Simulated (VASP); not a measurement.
All values below come from PBEsol GGA, VASP's PBE PAW potentials (set 64) (plane waves; VASP). For the alloy's cell: Numerical set-up: 400 eV cut-off, 15×15×4 Γ-centred mesh, tetrahedra with Blöchl corrections, potentials Cu Au.

| end member | E (eV/atom) | V (Å³/atom) | gap (eV) |
|---|---|---|---|
| Au (fcc) | -3.9238 | 16.99 | 0.00 |
| Cu (fcc) | -4.3094 | 11.31 | 0.00 |

An ordered cell with a fraction 0.25 of the second end member relaxes to

```cif
data_Au9Cu3
_chemical_formula_sum 'Cu3 Au9'
_space_group_name_H-M_alt 'R-3m :H'
_space_group_IT_number 166
_space_group_name_Hall '-R 3 2"'
_cell_length_a 2.84024
_cell_length_b 2.84024
_cell_length_c 27.08865
_cell_angle_alpha 90.000
_cell_angle_beta 90.000
_cell_angle_gamma 120.000
loop_
_atom_site_label
_atom_site_type_symbol
_atom_site_symmetry_multiplicity
_atom_site_Wyckoff_symbol
_atom_site_fract_x
_atom_site_fract_y
_atom_site_fract_z
_atom_site_occupancy
Cu1 Cu 3 a 0.00000 0.00000 0.00000 1
Au1 Au 6 c 0.00000 0.00000 0.25667 1
Au2 Au 3 b 0.00000 0.00000 0.50000 1
```
(The calculation used a cell of 4 atoms; values per cell refer to that cell.)

Unless said otherwise, spin-orbit coupling is left out, though it shifts the bands of the heavy elements here.

Problem. Estimate the mixing energy, the deviation from a linear volume and the gap.

Solution. Its energy is -4.0214 eV/atom, so the mixing energy is -1 meV/atom. The volume of 15.77 Å³/atom lies +1.3 % from the linear mean. The cell is without a gap at this level.
